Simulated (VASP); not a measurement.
Computed with PBE GGA with D3 dispersion (zero damping), VASP's PBE PAW potentials (set 64) (plane waves; VASP).

A VASP calculation is set up with these files.

### POSCAR
```
TiS2
1
    1.6947800702    -2.9354455557     0.0000000000
    1.6947800702     2.9354455557     0.0000000000
    0.0000000000     0.0000000000     5.7053170018
Ti S
1 2
Direct
  0.0000000000   0.0000000000   0.0000000000
  0.3333330000   0.6666670000   0.2497063362
  0.6666670000   0.3333330000   0.7502936638
```

File KPOINTS:
```
Automatic mesh
0
G
  10 10 6
0 0 0
```

### INCAR
```
SYSTEM=TiS2
PREC=Accurate; ENCUT=520; LREAL=.FALSE.
LASPH=.TRUE.
EDIFF=1E-7; NELM=100; ALGO=Normal
LMAXMIX=4
ISMEAR=1; SIGMA=0.1
GGA=PE; IVDW=11
IBRION=2; NSW=30; ISIF=4
EDIFFG=-0.01
LWAVE=.FALSE.; LCHARG=.FALSE.
```

POTCAR, in this order: Ti_sv S (PBE.64 set). Program: vasp_std.

Output of the run:

### OUTCAR
```
 ion  position               nearest neighbor table
   1  0.000  0.000  0.000-   2 2.42   3 2.42   3 2.42   2 2.42   3 2.42   2 2.42
   2  0.333  0.667  0.250-   1 2.42   1 2.42   1 2.42
   3  0.667  0.333  0.750-   1 2.42   1 2.42   1 2.42
  LATTYP: Found a hexagonal cell.
 ALAT       =     3.3895604578
 C/A-ratio  =     1.6832026078
 Subroutine PRICEL returns:
 Original cell was already a primitive cell.
 Subroutine GETGRP returns: Found 12 space group operations
The static configuration has the point symmetry D_3d.
The dynamic configuration has the point symmetry D_3d.
 Subroutine INISYM returns: Found 12 space group operations
 Subroutine IBZKPT returns following result:
 Found     72 irreducible k-points:

 Following reciprocal coordinates:
            Coordinates               Weight
  0.000000  0.000000  0.000000      1.000000
  0.100000 -0.000000  0.000000      6.000000
  0.200000 -0.000000  0.000000      6.000000
  0.300000  0.000000  0.000000      6.000000
  0.400000  0.000000  0.000000      6.000000
  0.500000  0.000000  0.000000      3.000000
  0.100000  0.100000  0.000000      6.000000
  0.200000  0.100000  0.000000     12.000000
  0.300000  0.100000  0.000000     12.000000
  0.400000  0.100000  0.000000     12.000000
  0.200000  0.200000  0.000000      6.000000
  0.300000  0.200000  0.000000     12.000000
  0.400000  0.200000  0.000000      6.000000
  0.300000  0.300000  0.000000      6.000000
  0.000000  0.000000  0.166667      2.000000
  0.100000 -0.000000  0.166667      6.000000
 -0.000000  0.100000  0.166667      6.000000
  0.200000 -0.000000  0.166667      6.000000
 -0.000000  0.200000  0.166667      6.000000
  0.300000  0.000000  0.166667      6.000000
  0.000000  0.300000  0.166667      6.000000
  0.400000  0.000000  0.166667      6.000000
  0.000000  0.400000  0.166667      6.000000
  0.500000  0.000000  0.166667      6.000000
  0.100000  0.100000  0.166667     12.000000
  0.200000  0.100000  0.166667     12.000000
 -0.100000  0.300000  0.166667     12.000000
  0.300000  0.100000  0.166667     12.000000
 -0.100000  0.400000  0.166667     12.000000
  0.400000  0.100000  0.166667     12.000000
 -0.100000  0.500000  0.166667     12.000000
  0.200000  0.200000  0.166667     12.000000
  0.300000  0.200000  0.166667     12.000000
 -0.200000  0.500000  0.166667     12.000000
  0.400000  0.200000  0.166667     12.000000
  0.300000  0.300000  0.166667     12.000000
  0.000000  0.000000  0.333333      2.000000
  0.100000 -0.000000  0.333333      6.000000
 -0.000000  0.100000  0.333333      6.000000
  0.200000 -0.000000  0.333333      6.000000
   k-points           NKPTS =     72   k-points in BZ     NKDIM =     72   number of bands    NBANDS=     16
   number of dos      NEDOS =    301   number of ions     NIONS =      3
   total plane-waves  NPLWV =  32928
   dimension x,y,z NGX =    28 NGY =   28 NGZ =   42
   dimension x,y,z NGXF=    56 NGYF=   56 NGZF=   84
   ions per type =               1   2
   PREC   = accura    normal or accurate (medium, high low for compatibility)
   ISTART =      0    job   : 0-new  1-cont  2-samecut
   ICHARG =      2    charge: 1-file 2-atom 10-const
   ISPIN  =      1    spin polarized calculation?
   LNONCOLLINEAR =      F non collinear calculations
   LSORBIT =      F    spin-orbit coupling
   INIWAV =      1    electr: 0-lowe 1-rand  2-diag
   ENCUT  =  520.0 eV  38.22 Ry    6.18 a.u.   6.30  6.30 10.61*2*pi/ulx,y,z
   NELM   =    100;   NELMIN=  2; NELMDL= -5     # of ELM steps
   EDIFF  = 0.1E-06   stopping-criterion for ELM
   LREAL  =      F    real-space projection
...
```

### OSZICAR
```
       N       E                     dE             d eps       ncg     rms          rms(c)
DAV:   1     0.207486108178E+03    0.20749E+03   -0.11959E+04  2304   0.151E+03
DAV:   2    -0.171733652509E+01   -0.20920E+03   -0.20698E+03  2528   0.384E+02
DAV:   3    -0.230676730225E+02   -0.21350E+02   -0.20752E+02  3568   0.110E+02
DAV:   4    -0.236526103371E+02   -0.58494E+00   -0.58470E+00  2976   0.189E+01
DAV:   5    -0.236765183416E+02   -0.23908E-01   -0.23907E-01  3712   0.328E+00    0.149E+01
DAV:   6    -0.210251231342E+02    0.26514E+01   -0.41512E+01  3168   0.526E+01    0.115E+01
DAV:   7    -0.202103826483E+02    0.81474E+00   -0.21311E+01  3272   0.333E+01    0.592E+00
DAV:   8    -0.200051127785E+02    0.20527E+00   -0.43242E+00  2920   0.165E+01    0.309E+00
DAV:   9    -0.199242145792E+02    0.80898E-01   -0.62495E-01  3112   0.633E+00    0.603E-01
DAV:  10    -0.199250142048E+02   -0.79963E-03   -0.18542E-02  2488   0.120E+00    0.372E-01
DAV:  11    -0.199279415447E+02   -0.29273E-02   -0.20875E-02  3592   0.101E+00    0.409E-01
DAV:  12    -0.199252168566E+02    0.27247E-02   -0.18148E-02  3424   0.941E-01    0.661E-02
DAV:  13    -0.199253085255E+02   -0.91669E-04   -0.49006E-04  2792   0.178E-01    0.549E-02
DAV:  14    -0.199252623096E+02    0.46216E-04   -0.22136E-04  3280   0.115E-01    0.117E-02
DAV:  15    -0.199252616423E+02    0.66729E-06   -0.16005E-05  3024   0.249E-02    0.782E-03
DAV:  16    -0.199252616415E+02    0.77398E-09   -0.81117E-07  2624   0.591E-03
   1 F= -.20579551E+02 E0= -.20579424E+02  d E =-.205796E+02
```

**OUTCAR**
```
------------------------ aborting loop because EDIFF is reached ----------------------------------------
 Edisp (eV)   -0.65429
  FORCE on cell =-STRESS in cart. coord.  units (eV):
  Direction    XX          YY          ZZ          XY          YZ          ZX
  --------------------------------------------------------------------------------------
  Total       0.04827     0.04827     0.04480    -0.00000    -0.00000    -0.00000
  in kB       1.36241     1.36241     1.26428    -0.00000    -0.00000    -0.00000
  external pressure =        1.33 kB  Pullay stress =        0.00 kB
  volume of cell :       56.77
      direct lattice vectors                 reciprocal lattice vectors
     1.694780070 -2.935445556  0.000000000     0.295023531 -0.170331894  0.000000000
     1.694780070  2.935445556  0.000000000     0.295023531  0.170331894  0.000000000
     0.000000000  0.000000000  5.705317002     0.000000000  0.000000000  0.175275099
  FREE ENERGIE OF THE ION-ELECTRON SYSTEM (eV)
  ---------------------------------------------------
  free  energy   TOTEN  =       -20.5795512294 eV

  energy  without entropy=      -20.5791707926  energy(sigma->0) =      -20.57942442

 reached required accuracy - stopping structural energy minimisation
```
(Selected blocks of OUTCAR.)

The compound is TiS2 in the 1T layered structure. It was relaxed first.
